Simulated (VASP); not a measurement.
A convergence study with VASP on BaTiO3 (space group no. 221 when undisturbed): a few settings are varied, all else stays as given below, so the limit is that of these other settings. One atom is moved off its site, so that forces are finite.

```
BaTiO3
1.0
    4.01200     0.00000     0.00000
    0.00000     4.01200     0.00000
    0.00000     0.00000     4.01200
Ba Ti O
1 1 3
Cartesian
  0.00000   0.00000   0.05000
  2.00600   2.00600   2.00600
  2.00600   0.00000   2.00600
  0.00000   2.00600   2.00600
  2.00600   2.00600   0.00000
```

These are PBE GGA, VASP's PBE PAW potentials (set 64) (plane waves; VASP) values and carry that method's errors. The last row used: 400 eV cut-off, 6×6×6 Γ-centred mesh, Fermi-Dirac smearing of 0.010 eV, potentials Ba_sv Ti_sv O.

```tsv
setting	pressure (GPa)	irreducible k-points
NBANDS = 20	-2.09	40
NBANDS = 21	-2.09	40
NBANDS = 22	-2.07	40
NBANDS = 23	-2.08	40
NBANDS = 24	-2.07	40
NBANDS = 26	-2.09	40
NBANDS = 30	-2.08	40
NBANDS = 36	-2.08	40
NBANDS = 52	-2.08	40
```

VASP warned of too few bands at NBANDS = 20.

Left out are rungs that failed or repeat a setting and relaxations that didn't move; long series are thinned to 24 rows.

The structure is a typed BaTiO3 crystal (space group no. 221). The cell was not relaxed at this level, it is distorted from the ideal structure. The warning at NBANDS = 20 means that every band is filled; in this insulator the pressure hardly changes with more bands, and the small scatter between rows is no trend. The pressure itself includes Pulay stress from the fixed 400 eV cut-off, which more bands don't remove.
